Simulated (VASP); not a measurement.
## Adsorption sites of OH on Cu(111)

Aim: adsorption energies of OH on the high-symmetry sites of Cu(111), at a coverage of 1/4.

Calculated with VASP 6.6.1; PBE; plane waves and PAW (Cu), in the first sound run; inputs show where later runs differ.

### Step 1. Set-up

Symmetry: Fm-3m, No. 225, cubic system. Conventional cell: a = 3.610 Å, b = 3.610 Å, c = 3.610 Å, α = 90.00°, β = 90.00°, γ = 90.00°. Cu has 12 Cu at 2.55 Å nearest.

As a file:

```cif
data_structure
_symmetry_space_group_name_H-M 'P 1'
_symmetry_Int_Tables_number 1
_cell_length_a 2.5527
_cell_length_b 2.5527
_cell_length_c 2.5527
_cell_angle_alpha 60.000
_cell_angle_beta 60.000
_cell_angle_gamma 60.000
_cell_volume 11.76
loop_
_atom_site_label
_atom_site_type_symbol
_atom_site_fract_x
_atom_site_fract_y
_atom_site_fract_z
_atom_site_occupancy
Cu1 Cu 0.00000 0.00000 0.00000 1
```

### Step 2. The bulk reference, job relaxation, k-mesh 18×18×18

The bulk crystal is relaxed first, so that the slabs are cut at this functional's lattice.

Input file INCAR:

```
SYSTEM = Cu
PREC = Accurate
ENCUT = 570
EDIFF = 1E-06
NELM = 120
ISMEAR = 1
SIGMA = 0.15
LREAL = .FALSE.
ALGO = Normal
GGA = PE
NBANDS = 11
LASPH = .TRUE.
LORBIT = 11
LWAVE = .FALSE.
LCHARG = .FALSE.
KPAR = 4
IBRION = 2
NSW = 30
ISIF = 3
EDIFFG = -0.01
POTIM = 0.4
```

Input file POSCAR:

```
Cu
1.0
    0.0000000000      1.8050000000      1.8050000000
    1.8050000000      0.0000000000      1.8050000000
    1.8050000000      1.8050000000      0.0000000000
Cu
1
Direct
    0.0000000000      0.0000000000      0.0000000000
```

Input file KPOINTS:

```
Automatic mesh
0
Gamma
18 18 18
0 0 0
```

PAW data sets: Cu (PBE family, release 64).

The run is started by

```console
> mpirun -np 4 vasp_std
```

The program printed:

```text
[banner, memory and clock lines left out]
running    4 mpi-ranks, on    1 nodes
 distrk:  each k-point on    1 cores,    4 groups
 distr:  one band on    1 cores,    1 groups

 POSCAR found type information on POSCAR Cu
 POSCAR found :  1 types and       1 ions
 LDA part: xc-table for (Slater+PW92), standard interpolation
 POSCAR, INCAR and KPOINTS ok, starting setup
 FFT: planning ... GRIDC
 FFT: planning ... GRID_SOFT
 FFT: planning ... GRID
 WAVECAR not read
 entering main loop
       N       E                     dE             d eps       ncg     rms          rms(c)
DAV:   1     0.431256204828E+02    0.43126E+02   -0.58656E+03  4611   0.180E+03
DAV:   2    -0.345461055471E+01   -0.46580E+02   -0.43342E+02  4371   0.209E+02
DAV:   3    -0.462267532205E+01   -0.11681E+01   -0.11605E+01  4904   0.408E+01
DAV:   4    -0.463052345636E+01   -0.78481E-02   -0.78469E-02  4827   0.297E+00
DAV:   5    -0.463060253794E+01   -0.79082E-04   -0.79082E-04  4866   0.299E-01    0.767E+00
DAV:   6    -0.410345069014E+01    0.52715E+00   -0.15057E+01  4964   0.793E+01    0.389E+00
DAV:   7    -0.373854014440E+01    0.36491E+00   -0.23699E+00  4959   0.313E+01    0.572E-01
DAV:   8    -0.372781090952E+01    0.10729E-01   -0.50099E-03  4796   0.117E+00    0.313E-01
DAV:   9    -0.372610441196E+01    0.17065E-02   -0.11078E-02  5084   0.198E+00    0.337E-02
DAV:  10    -0.372610303843E+01    0.13735E-05   -0.63181E-05  6320   0.147E-01    0.668E-03
DAV:  11    -0.372610236629E+01    0.67214E-06   -0.37222E-07  3195   0.889E-03
   1 F= -.37261024E+01 E0= -.37261406E+01  d E =-.372610E+01
 curvature:   0.00 expect dE= 0.000E+00 dE for cont linesearch  0.000E+00
 trial: gam= 0.00000 g(F)=  0.450E-62 g(S)=  0.631E-02 ort = 0.000E+00 (trialstep = 0.100E+01)
 search vector abs. value=  0.631E-02
 bond charge predicted
       N       E                     dE             d eps       ncg     rms          rms(c)
DAV:   1    -0.389897789670E+01   -0.17287E+00   -0.29772E+00  5004   0.403E+01    0.334E+00
DAV:   2    -0.378189622903E+01    0.11708E+00   -0.22042E+00  4926   0.292E+01    0.131E+00
DAV:   3    -0.373349170024E+01    0.48405E-01   -0.36452E-01  4925   0.123E+01    0.526E-01
DAV:   4    -0.372849364035E+01    0.49981E-02   -0.12294E-02  6312   0.154E+00    0.741E-02
DAV:   5    -0.372841491831E+01    0.78722E-04   -0.53107E-04  4950   0.464E-01    0.170E-02
DAV:   6    -0.372841367091E+01    0.12474E-05   -0.97856E-06  5290   0.478E-02    0.229E-03
DAV:   7    -0.372841402003E+01   -0.34912E-06   -0.37302E-07  2471   0.110E-02
   2 F= -.37284140E+01 E0= -.37284783E+01  d E =-.231165E-02
 trial-energy change:   -0.002312  1 .order   -0.002430   -0.006308    0.001448
 step:   0.7986(harm=  0.8133)  dis= 0.00000  next Energy=    -3.728561 (dE=-0.246E-02)
 bond charge predicted
       N       E                     dE             d eps       ncg     rms          rms(c)
DAV:   1    -0.373570426000E+01   -0.72906E-02   -0.11974E-01  5007   0.779E+00    0.706E-01
DAV:   2    -0.373130470134E+01    0.43996E-02   -0.10531E-01  4917   0.638E+00    0.307E-01
DAV:   3    -0.372874359273E+01    0.25611E-02   -0.17618E-02  4905   0.268E+00    0.967E-02
DAV:   4    -0.372855938049E+01    0.18421E-03   -0.20402E-04  5239   0.143E-01    0.184E-03
DAV:   5    -0.372855907427E+01    0.30623E-06   -0.24424E-06  3712   0.252E-02
   3 F= -.37285591E+01 E0= -.37286183E+01  d E =-.245671E-02
 curvature:  -0.40 expect dE=-0.241E-08 dE for cont linesearch -0.241E-08
 trial: gam= 0.00000 g(F)=  0.117E-64 g(S)=  0.595E-08 ort =-0.613E-05 (trialstep = 0.960E+00)
 search vector abs. value=  0.605E-08
 reached required accuracy - stopping structural energy minimisation
```

Elapsed: 7.4 s, on 4 MPI ranks of Intel Xeon 6975P-C (Granite Rapids), shared host; peak memory 0.58 GiB; 26 s of CPU time.

The logs omit lines about the potential files and the build; timing stands in the text.

Parts of OUTCAR (step 2):

```text
ion  position               nearest neighbor table
   1  0.000  0.000  0.000-

  LATTYP: Found a face centered cubic cell.
 ALAT       =     3.6100000000

 Subroutine GETGRP returns: Found 48 space group operations
 (whereof 48 operations were pure point group operations)

The static configuration has the point symmetry O_h .

 Found    195 irreducible k-points:

   k-points           NKPTS =    195   k-points in BZ     NKDIM =    195   number of bands    NBANDS=     11

   dimension x,y,z NGX =    20 NGY =   20 NGZ =   20
   dimension x,y,z NGXF=    40 NGYF=   40 NGZF=   40

   ENCUT  =  570.0 eV  41.89 Ry    6.47 a.u.   4.97  4.97  4.97*2*pi/ulx,y,z

   NELECT =      11.0000    total number of electrons

 k-points in reciprocal lattice and weights: Automatic mesh
   0.00000000  0.00000000  0.00000000       0.000
   0.05555556  0.00000000  0.00000000       0.001
   0.11111111  0.00000000  0.00000000       0.001
   0.16666667  0.00000000  0.00000000       0.001
   0.22222222  0.00000000  0.00000000       0.001
   0.27777778  0.00000000  0.00000000       0.001
   0.33333333  0.00000000  0.00000000       0.001
   0.38888889  0.00000000  0.00000000       0.001
   0.44444444  0.00000000  0.00000000       0.001
[...]
-0.27777778  0.44444444  0.22222222       0.004
  -0.27777778  0.50000000  0.22222222       0.002

 average (electrostatic) potential at core
       1 -63.8667

 E-fermi :   7.3470

 k-point     1 :       0.0000    0.0000    0.0000
  band No.  band energies     occupation
    ...
      2       4.4043      2.00000
      3       4.4043      2.00000
      4       4.4043      2.00000
      5       5.2047      2.00000
      6       5.2047      2.00000
      7      29.8272      0.00000
      8      32.3379      0.00000
      9      32.3379      0.00000
     10      32.3379      0.00000
     11      34.8181      0.00000

 k-point     2 :       0.0556    0.0000    0.0000
  band No.  band energies     occupation
    ...
      2       4.3811      2.00000
      3       4.4252      2.00000
      4       4.4252      2.00000
      5       5.1965      2.00000
      6       5.1965      2.00000
      7      29.1570      0.00000
      8      31.0115      0.00000
      9      31.9737      0.00000
     10      31.9737      0.00000
     11      35.3422      0.00000

 k-point     3 :       0.1111    0.0000    0.0000
  band No.  band energies     occupation
    ...
      2       4.3179      2.00000
      3       4.4793      2.00000
      4       4.4793      2.00000
      5       5.1796      2.00000
      6       5.1796      2.00000
      7      26.7018      0.00000
      8      30.4740      0.00000
      9      31.3076      0.00000
     10      31.3076      0.00000
     11      36.4380      0.00000

  Total       -0.0002268     -0.0002268     -0.0002268     -0.0000000     -0.0000000     -0.0000000
  in kB       -0.0302329     -0.0302329     -0.0302329     -0.0000000     -0.0000000     -0.0000000
  external PRESSURE =      -0.0302329 kB  Pullay stress =       0.0000000 kB

  energy-cutoff  :      570.00
  volume of cell :       12.02
      direct lattice vectors                 reciprocal lattice vectors
    -0.000000000  1.817985314  1.817985314    -0.275029724  0.275029724  0.275029724
     1.817985314  0.000000000  1.817985314     0.275029724 -0.275029724  0.275029724
     1.817985314  1.817985314 -0.000000000     0.275029724  0.275029724 -0.275029724

 POSITION                                       TOTAL-FORCE (eV/Angst)
 -----------------------------------------------------------------------------------
     -0.00000      0.00000      0.00000         0.000000      0.000000     -0.000000
 -----------------------------------------------------------------------------------
    total drift:                                0.000000      0.000000      0.000000

  FREE ENERGIE OF THE ION-ELECTRON SYSTEM (eV)
  ---------------------------------------------------
  free  energy   TOTEN  =        -3.7285590743 eV

  energy  without entropy=       -3.7287368632  energy(sigma->0) =       -3.72861834

 reached required accuracy - stopping structural energy minimisation

 total charge
# of ion       s       p       d       tot
------------------------------------------
    1        0.442   0.368   9.173   9.984

[... 3 further parts left out ...]
```

CONTCAR:

```
Cu
   1.00000000000000
    -0.0000000000000000    1.8179853143377418    1.8179853143377418
     1.8179853143377418    0.0000000000000000    1.8179853143377418
     1.8179853143377418    1.8179853143377418   -0.0000000000000000
  Cu
     1
Direct
     0.0000000000000000    0.0000000000000000    0.0000000000000000
```

This run has no spin polarisation. Its electron count is odd, so without a moment it is a metal by construction. The run keeps the 48 symmetry operations of its start, so it cannot find a distortion of lower symmetry.

Relaxation path:

```
step  energy less that of the first step (eV)  largest force (eV/Å)  pressure (GPa)  volume (Å³)
   1                                   0.0000                0.0000            3.18        11.76
   2                                  -0.0023                0.0000           -0.71        12.08
   3                                  -0.0025                0.0000            0.00        12.02
```

```
conventional cell, symmetrised  before  after  change
                         a (Å)   3.610  3.636  +0.7 %
                         b (Å)   3.610  3.636  +0.7 %
                         c (Å)   3.610  3.636  +0.7 %
              volume (Å³/atom)   11.76  12.02  +2.2 %
```

The relaxed structure:

```xyz
1
Lattice="0.0000 1.8180 1.8180 1.8180 0.0000 1.8180 1.8180 1.8180 0.0000" Properties=species:S:1:pos:R:3 pbc="T T T"
Cu    0.0000    0.0000    0.0000
```

Numbers from this step:

| Item | Value |
| --- | --- |
| electronic cycles | 23 |
| electrons | 11 |
| free energy (TOTEN) | -3.729 eV |
| energy at zero smearing | -3.729 eV |
| Fermi energy | 7.347 eV |
| metallic | yes |

The run ended after 3 ionic steps, 0.002 eV below its first step, once forces and stress met EDIFFG = -0.01.

Energy at zero smearing: -3.72862 eV.

### Step 3. The bulk reference, job self-consistent run, k-mesh 22×22×22

Input file INCAR:

```
SYSTEM = Cu
PREC = Normal
ENCUT = 440
EDIFF = 1E-06
NELM = 120
ISMEAR = 1
SIGMA = 0.15
LREAL = .FALSE.
ALGO = Fast
GGA = PE
NBANDS = 11
LASPH = .TRUE.
LORBIT = 11
LWAVE = .FALSE.
LCHARG = .FALSE.
KPAR = 4
```

Input file POSCAR:

```
Cu
1.0
    0.0000000000      1.8179853143      1.8179853143
    1.8179853143      0.0000000000      1.8179853143
    1.8179853143      1.8179853143      0.0000000000
Cu
1
Direct
    0.0000000000      0.0000000000      0.0000000000
```

Input file KPOINTS:

```
Automatic mesh
0
Gamma
22 22 22
0 0 0
```

The run is started by

```console
> mpirun -np 4 vasp_std
```

The program printed:

```text
[... set-up lines as in an earlier step ...]
 entering main loop
       N       E                     dE             d eps       ncg     rms          rms(c)
DAV:   1     0.381503560554E+02    0.38150E+02   -0.49739E+03  7858   0.147E+03
DAV:   2    -0.367711744202E+01   -0.41827E+02   -0.38827E+02  7333   0.190E+02
DAV:   3    -0.461620736923E+01   -0.93909E+00   -0.93113E+00  8301   0.358E+01
DAV:   4    -0.462225572407E+01   -0.60484E-02   -0.60475E-02  8033   0.249E+00
[...]
RMM:  11    -0.372830609819E+01   -0.93909E-05   -0.72979E-05  9602   0.115E-01    0.156E-02
RMM:  12    -0.372830649693E+01   -0.39874E-06   -0.18298E-05  9520   0.648E-02    0.414E-03
RMM:  13    -0.372830692019E+01   -0.42326E-06   -0.39243E-06  6964   0.212E-02
   1 F= -.37283069E+01 E0= -.37283665E+01  d E =0.178623E-03
```

Elapsed: 2.8 s, on 4 MPI ranks; peak memory 0.51 GiB.

Parts of OUTCAR (step 3):

```text
  Total       -0.0524441     -0.0524441     -0.0524441     -0.0000000     -0.0000000     -0.0000000
  in kB       -6.9920820     -6.9920820     -6.9920820     -0.0000000     -0.0000000     -0.0000000
  external PRESSURE =      -6.9920820 kB  Pullay stress =       0.0000000 kB

 POSITION                                       TOTAL-FORCE (eV/Angst)
 -----------------------------------------------------------------------------------
      0.00000      0.00000      0.00000         0.000000      0.000000      0.000000
 -----------------------------------------------------------------------------------
    total drift:                               -0.000000     -0.000000     -0.000000

  FREE ENERGIE OF THE ION-ELECTRON SYSTEM (eV)
  ---------------------------------------------------
  free  energy   TOTEN  =        -3.7283069202 eV

  energy  without entropy=       -3.7284855432  energy(sigma->0) =       -3.72836646

[... 3 further parts left out ...]
[key lines of the parts left out:]
E-fermi :   7.3580
```

Numbers from this step:

| Item | Value |
| --- | --- |
| electronic cycles | 13 |
| free energy (TOTEN) | -3.728 eV |
| energy at zero smearing | -3.728 eV |
| Fermi energy | 7.358 eV |

Energy at zero smearing: -3.72837 eV.

The run ends at a pressure of -0.70 GPa.

(Continued in part 2 of 8.)

[Lines on the potential files, build, host, timing and source positions are cut from VASP's logs without a mark.]

[Logs are printed without paths, hosts, clocks, repeated set-up lines and the standing remarks that a program may print on its own settings, such as how far it seeks lower states.]

[Hosts, paths, dates, database ids (printed as entryN), source tags and the programs' standing remarks are cut or masked in the printed files.]

[Runs that stopped without an error message from VASP are left out.]

[In band tables of VASP the shares of atoms and orbitals are scaled to a sum of 1 inside the atoms' spheres.]
